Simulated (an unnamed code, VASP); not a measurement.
**Two plane-wave programs on TlPd**

```
CELL_PARAMETERS angstrom
3.15228 0.00000 0.00000
0.00000 3.15228 0.00000
0.00000 0.00000 3.78053
ATOMIC_POSITIONS crystal
Tl 0.00000 0.00000 0.00000
Pd 0.50000 0.50000 0.50000
```

The cell was built by a generator and needn't be a form met in nature.

Alike in both runs: task single point; functional PBE; k mesh 6 × 6 × 5; occupations fermi-dirac, width 0.0121 eV; collinear spin.

```csv
,VASP,unnamed code
version,VASP 6.6.1,unnamed code
potentials or method,"VASP PAW PBE potentials, release 64 (Tl_d, Pd)",PAW plane waves
plane-wave cutoff (eV),520,420
valence electrons in the cell,23,31
```

The unnamed code gave:

* gap on the k mesh at the Fermi level (eV): none
* pressure (GPa): 5.3
* largest component of the traceless stress (GPa): 2.57
* net moment per atom (μB): 0.00

Task: Which values does VASP return?

Result: gap on the k mesh at the Fermi level (eV): none; pressure (GPa): 5.3; largest component of the traceless stress (GPa): 2.56; net moment per atom (μB): 0.00.

A gap of «none» marks a metal or a gap that the smearing closes. With one functional, cell and mesh, what is left measures potentials, basis and numerics. The two sets of potentials don't hold the same shells in valence. The unnamed code warned: «no_starting_moments».

Spin-orbit coupling is left out, which matters for the levels of Tl.
